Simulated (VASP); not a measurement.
# CdHgBr3 (Pm-3m) in VASP: further runs

One crystal, CdHgBr3, is run at these levels: PBE; tasks: single point, relaxation of cell and atoms.

All numbers are computed with VASP 6.6.1; they aren't measurements. Logs are shortened: lines on timing, memory, paths and dates and some standing lists are left out, and cuts for length are marked.

## (1) The cell of the first run

It takes space group Pm-3m (No. 221, cubic). Conventional cell: a = 5.546 Å, b = 5.546 Å, c = 5.546 Å, α = 90.00°, β = 90.00°, γ = 90.00°. Cd (site symmetry m-3m) is surrounded by 12 Br at 3.92 Å. Around Hg (site symmetry m-3m) lie 6 Br at 2.77 Å. Br (site symmetry 4/mmm) is surrounded by 2 Hg at 2.77 Å.

The cell was built by a generator and needn't be a form met in nature.

## (2) Single point, PBE (species swapped into the PrAlO3 type (Pm-3m, No. 221))

INCAR

```
SYSTEM = CdHgBr3
PREC = Accurate
ENCUT = 520
EDIFF = 1E-7
ISMEAR = 0
SIGMA = 0.1
LREAL = .False.
LASPH = .True.
NELM = 80
ALGO = Normal
ISIF = 2
LWAVE = .False.
LCHARG = .False.
GGA = PE
NBANDS = 30
```

KPOINTS

```
regular mesh
0
Gamma
  8 8 8
  0 0 0
```

POSCAR

```
CdHgBr3
1.0
    5.5458081049      0.0000000000      0.0000000000
    0.0000000000      5.5458081049      0.0000000000
    0.0000000000      0.0000000000      5.5458081049
Cd Hg Br
1 1 3
Direct
    0.5000000000      0.5000000000      0.5000000000
    0.0000000000      0.0000000000      0.0000000000
    0.5000000000      0.0000000000      0.0000000000
    0.0000000000      0.0000000000      0.5000000000
    0.0000000000      0.5000000000      0.0000000000
```

Potentials or basis: VASP PAW PBE potentials, release 64 (Cd, Hg, Br).

Launch:

```sh
$ cat potpaw_PBE.64/Cd/POTCAR potpaw_PBE.64/Hg/POTCAR potpaw_PBE.64/Br/POTCAR > POTCAR
$ mpirun -np 1 vasp_std > vasp.out
```

OUTCAR:

```text
SYSTEM = CdHgBr3
   PREC = Accurate
   ENCUT = 520
   EDIFF = 1E-7
   ISMEAR = 0
   LREAL = .False.
   LASPH = .True.
   NELM = 80
   ISIF = 2
   GGA = PE

 ion  position               nearest neighbor table
   1  0.500  0.500  0.500-
   2  0.000  0.000  0.000-   3 2.77   4 2.77   5 2.77   4 2.77   5 2.77   3 2.77
   3  0.500  0.000  0.000-   2 2.77   2 2.77
   4  0.000  0.000  0.500-   2 2.77   2 2.77
   5  0.000  0.500  0.000-   2 2.77   2 2.77

  LATTYP: Found a simple cubic cell.
 ALAT       =     5.5458081049

  Lattice vectors:

 A1 = (   5.5458081049,   0.0000000000,   0.0000000000)
 A2 = (   0.0000000000,   5.5458081049,   0.0000000000)
 A3 = (   0.0000000000,   0.0000000000,   5.5458081049)

Analysis of symmetry for initial positions (statically):
=====================================================================
 Subroutine PRICEL returns:
 Original cell was already a primitive cell.

 Routine SETGRP: Setting up the symmetry group for a
 simple cubic supercell.

 Subroutine GETGRP returns: Found 48 space group operations
 (whereof 48 operations were pure point group operations)
 out of a pool of 48 trial point group operations.

The static configuration has the point symmetry O_h .

Analysis of symmetry for dynamics (positions and initial velocities):
=====================================================================
 Subroutine PRICEL returns:
 Original cell was already a primitive cell.

 Routine SETGRP: Setting up the symmetry group for a
 simple cubic supercell.

 Subroutine GETGRP returns: Found 48 space group operations
 (whereof 48 operations were pure point group operations)
 out of a pool of 48 trial point group operations.

The dynamic configuration has the point symmetry O_h .

 Subroutine INISYM returns: Found 48 space group operations
 (whereof 48 operations are pure point group operations),
 and found     1 'primitive' translations

----------------------------------------------------------------------------------------

                                     Primitive cell

  volume of cell :     170.5668

  direct lattice vectors                    reciprocal lattice vectors
     5.545808105  0.000000000  0.000000000     0.180316372  0.000000000  0.000000000
     0.000000000  5.545808105  0.000000000     0.000000000  0.180316372  0.000000000
     0.000000000  0.000000000  5.545808105     0.000000000  0.000000000  0.180316372

  length of vectors
     5.545808105  5.545808105  5.545808105     0.180316372  0.180316372  0.180316372

  position of ions in fractional coordinates (direct lattice)
     0.500000000  0.500000000  0.500000000
     0.000000000  0.000000000  0.000000000
     0.500000000  0.000000000  0.000000000
     0.000000000  0.000000000  0.500000000
     0.000000000  0.500000000  0.000000000

  ion indices of the primitive-cell ions
   primitive index   ion index
                 1           1
                 2           2
                 3           3
                 4           4
                 5           5

----------------------------------------------------------------------------------------

 KPOINTS: regular mesh

Automatic generation of k-mesh.
 Grid dimensions read from file:
 generate k-points for:    8    8    8

 Generating k-lattice:

  Cartesian coordinates                     Fractional coordinates (reciprocal lattice)
     0.022539547  0.000000000  0.000000000     0.125000000  0.000000000  0.000000000
     0.000000000  0.022539547  0.000000000     0.000000000  0.125000000  0.000000000
     0.000000000  0.000000000  0.022539547     0.000000000  0.000000000  0.125000000

  Length of vectors
     0.022539547  0.022539547  0.022539547

  Shift w.r.t. Gamma in fractional coordinates (k-lattice)
     0.000000000  0.000000000  0.000000000

 Subroutine IBZKPT returns following result:
 ===========================================

 Found     35 irreducible k-points:

 Following reciprocal coordinates:
            Coordinates               Weight
  0.000000  0.000000  0.000000      1.000000
  0.125000  0.000000  0.000000      6.000000
  0.250000  0.000000  0.000000      6.000000
  0.375000  0.000000  0.000000      6.000000
  0.500000  0.000000  0.000000      3.000000
  0.125000  0.125000  0.000000     12.000000
[... 16 lines left out ...]
  0.375000  0.375000  0.125000     24.000000
  0.500000  0.375000  0.125000     24.000000
 [... further k-points ...]
   k-points           NKPTS =     35   k-points in BZ     NKDIM =     35   number of bands    NBANDS=     30
   number of dos      NEDOS =    301   number of ions     NIONS =      5
   total plane-waves  NPLWV =  74088
   dimension x,y,z NGX =    42 NGY =   42 NGZ =   42
   dimension x,y,z NGXF=    84 NGYF=   84 NGZF=   84
   ions per type =               1   1   3
   NGX,Y,Z   is equivalent  to a cutoff of  12.59, 12.59, 12.59 a.u.
   NGXF,Y,Z  is equivalent  to a cutoff of  25.18, 25.18, 25.18 a.u.
 SYSTEM =  CdHgBr3
   PREC   = accura    normal or accurate (medium, high low for compatibility)
   ISTART =      0    job   : 0-new  1-cont  2-samecut
   ICHARG =      2    charge: 1-file 2-atom 10-const
   ISPIN  =      1    spin polarized calculation?
   LNONCOLLINEAR =      F non collinear calculations
   LSORBIT =      F    spin-orbit coupling
   LASPH  =      T    aspherical Exc in radial PAW
   ENCUT  =  520.0 eV  38.22 Ry    6.18 a.u.  10.31 10.31 10.31*2*pi/ulx,y,z
   NELM   =     80;   NELMIN=  2; NELMDL= -5     # of ELM steps
   EDIFF  = 0.1E-06   stopping-criterion for ELM
   LREAL  =      F    real-space projection
   EDIFFG = 0.1E-05   stopping-criterion for IOM
   NSW    =      0    number of steps for IOM
   IBRION =     -1    ionic relax: 0-MD 1-quasi-New 2-CG
   NFREE  =      0    steps in history (QN), initial steepest desc. (CG)
   ISIF   =      2    stress and relaxation
   ISYM   =      2    0-nonsym 1-usesym 2-fastsym
   POTIM  = 0.5000    time-step for ionic-motion
   TEBEG  =    0.0;   TEEND  =   0.0 temperature during run
   PSTRESS=    0.0 pullay stress
   NELECT =      45.0000    total number of electrons
   NUPDOWN=      -1.0000    fix difference up-down
   EMIN   =  10.00;   EMAX   =-10.00  energy-range for DOS
   EFERMI =   0.00;   METHOD = LEGACY
   ISMEAR =     0;   SIGMA  =   0.10  broadening in eV -4-tet -1-fermi 0-gaus
   EFERMI_NEDOS =   21; number of points for ismear=-14 and -15
   IALGO  =     38    algorithm
   IMIX   =      4    mixing-type and parameters
     AMIX     =   0.40;   BMIX     =  1.00
     AMIX_MAG =   1.60;   BMIX_MAG =  1.00
  volume/ion in A,a.u.               =      34.11       230.21
  Fermi-wavevector in a.u.,A,eV,Ry     =   1.049980  1.984174 14.999838  1.102457
  Thomas-Fermi vector in A             =   2.184964
   LORBIT       =      0    0 simple, 1 ext, 2 COOP (PROOUT), +10 PAW based schemes
   GGA     = PE    functional components
   LHFCALC =     F    Hartree Fock is set to
   AEXX    =    0.0000 exact exchange contribution
   IVDW    =     0    specifies the selected vdW correction
   LEPSILON=     F    determine dielectric tensor
   LRPA    =     F    only Hartree local field effects (RPA)
 non-spin polarized calculation
 Gauss-broadening in eV      SIGMA  =   0.10
  energy-cutoff  :      520.00
  volume of cell :      170.57
 maximum number of plane-waves:      4636
 NGX is ok and might be reduce to    42
   NGX = 21   NGY = 21   NGZ = 21

 number of electron      45.0000014 magnetization

 Free energy of the ion-electron system (eV)
  ---------------------------------------------------
  ext. energy  EPLUGINS =         0.00000000
  ---------------------------------------------------
  free energy    TOTEN  =        -6.59287757 eV

  energy without entropy =       -6.57124583  energy(sigma->0) =       -6.58206170

 E-fermi :  -0.2495     XC(G=0):  -8.1733

 val. band max:       -0.2819894409   @ k =   0.2500   0.2500   0.2500
 cond. band min:      -0.2487376176   @ k =   0.5000   0.5000   0.0000
 fundamental gap:      0.0332518233
 Fermi energy:        -0.2495433384

 k-point     1 :       0.0000    0.0000    0.0000
  band No.  band energies     occupation
      1     -14.5113      2.00000
      2     -14.0087      2.00000
      3     -14.0087      2.00000
      4      -7.9168      2.00000
      5      -7.9168      2.00000
      6      -7.9146      2.00000
[... 22 lines left out ...]
     29       6.3771      0.00000
     30       7.5601      0.00000

 k-point     2 :       0.1250    0.0000    0.0000
  band No.  band energies     occupation
      1     -14.4910      2.00000
      2     -14.0144      2.00000
      3     -14.0081      2.00000
      4      -7.9176      2.00000
      5      -7.9160      2.00000
      6      -7.9155      2.00000
[... 22 lines left out ...]
     29       6.7648      0.00000
     30       7.6187      0.00000

 k-point     3 :       0.2500    0.0000    0.0000
  band No.  band energies     occupation
      1     -14.4383      2.00000
      2     -14.0312      2.00000
      3     -14.0068      2.00000
      4      -7.9195      2.00000
      5      -7.9175      2.00000
      6      -7.9175      2.00000
[... 22 lines left out ...]
     29       7.3348      0.00000
     30       7.7917      0.00000

 k-point     4 :       0.3750    0.0000    0.0000
  band No.  band energies     occupation
      1     -14.3781      2.00000
      2     -14.0549      2.00000
      3     -14.0054      2.00000
      4      -7.9215      2.00000
      5      -7.9196      2.00000
      6      -7.9196      2.00000
[... 22 lines left out ...]
     29       7.6256      0.00000
     30       8.0600      0.00000

 k-point     5 :       0.5000    0.0000    0.0000
  band No.  band energies     occupation
      1     -14.3494      2.00000
      2     -14.0681      2.00000
      3     -14.0049      2.00000
      4      -7.9223      2.00000
      5      -7.9205      2.00000
      6      -7.9205      2.00000
[... 22 lines left out ...]
     29       7.9930      0.00000
     30       8.2646      0.00000
[... 526 lines left out ...]
     29       7.2480      0.00000
     30       7.6703      0.00000

 k-point    22 :       0.5000    0.2500    0.1250
  band No.  band energies     occupation
      1     -14.2580      2.00000
      2     -14.0640      2.00000
      3     -14.0243      2.00000
      4      -7.9194      2.00000
      5      -7.9188      2.00000
      6      -7.9174      2.00000
[... 22 lines left out ...]
     29       7.2328      0.00000
     30       7.6199      0.00000

 k-point    23 :       0.3750    0.3750    0.1250
  band No.  band energies     occupation
      1     -14.2270      2.00000
      2     -14.0532      2.00000
      3     -14.0407      2.00000
      4      -7.9190      2.00000
      5      -7.9188      2.00000
      6      -7.9177      2.00000
[... 22 lines left out ...]
     29       6.4085      0.00000
     30       7.4484      0.00000

 k-point    24 :       0.5000    0.3750    0.1250
  band No.  band energies     occupation
      1     -14.1964      2.00000
      2     -14.0618      2.00000
      3     -14.0449      2.00000
      4      -7.9192      2.00000
      5      -7.9188      2.00000
      6      -7.9175      2.00000
[... 22 lines left out ...]
     29       6.2271      0.00000
     30       7.3569      0.00000

 [... further k-points ...]
[... 5 lines left out ...]
  --------------------------------------------------------------------------------------
  -------------------------------------------------------------------------------------
  Total        0.1325141      0.1325141      0.1325141      0.0000000      0.0000000     -0.0000000
  in kB        1.2447387      1.2447387      1.2447387      0.0000000      0.0000000     -0.0000000
  external PRESSURE =       1.2447387 kB  Pullay stress =       0.0000000 kB

 VOLUME and BASIS-vectors are now :
 -----------------------------------------------------------------------------
  energy-cutoff  :      520.00
  volume of cell :      170.57
      direct lattice vectors                 reciprocal lattice vectors
     5.545808105  0.000000000  0.000000000     0.180316372  0.000000000  0.000000000
     0.000000000  5.545808105  0.000000000     0.000000000  0.180316372  0.000000000
     0.000000000  0.000000000  5.545808105     0.000000000  0.000000000  0.180316372

 POSITION                                       TOTAL-FORCE (eV/Angst)
 -----------------------------------------------------------------------------------
      2.77290      2.77290      2.77290         0.000000      0.000000      0.000000
      0.00000      0.00000      0.00000         0.000000      0.000000      0.000000
      2.77290      0.00000      0.00000         0.000000      0.000000      0.000000
      0.00000      0.00000      2.77290         0.000000      0.000000      0.000000
      0.00000      2.77290      0.00000         0.000000      0.000000      0.000000
 -----------------------------------------------------------------------------------
    total drift:                                0.000000      0.000000     -0.000000

  FREE ENERGIE OF THE ION-ELECTRON SYSTEM (eV)
  ---------------------------------------------------
  free  energy   TOTEN  =        -6.5928775652 eV

  energy  without entropy=       -6.5712458320  energy(sigma->0) =       -6.58206170
```

Wall time 94 s (1 thread of Intel Xeon 6975P-C (Granite Rapids), shared host); peak memory 0.37 GiB.

What came out:

```yaml
Free_energy: -6.5929 eV
Pressure: 0.1 GPa
Band_gap_on_the_k_mesh: none (metal or under the smearing width)
```

Levels at points of the mesh, in eV from the Fermi level:
```csv
k point,band 18,band 19,band 20,band 21,band 22,band 23,band 24,band 25,band 26,band 27
"(0.00, 0.00, 0.00)",-1.34,-1.34,-1.29,-1.24,-1.24,-1.24,-1.03,5.78,5.78,5.78
"(0.50, 0.00, 0.00)",-1.47,-1.47,-1.46,-1.23,-1.23,0.24,2.31,3.57,5.08,5.08
"(0.50, 0.50, 0.00)",-1.86,-1.39,-1.39,-0.72,0.00,0.17,3.76,4.44,4.59,4.59
"(0.50, 0.50, 0.50)",-0.82,-0.72,-0.72,-0.72,0.01,0.01,4.93,4.93,4.93,5.09
```

Caveat: an odd number of electrons without spin polarisation forces a metal; a magnetic or distorted state may lie lower.

(Continued in part 2 of 2.)
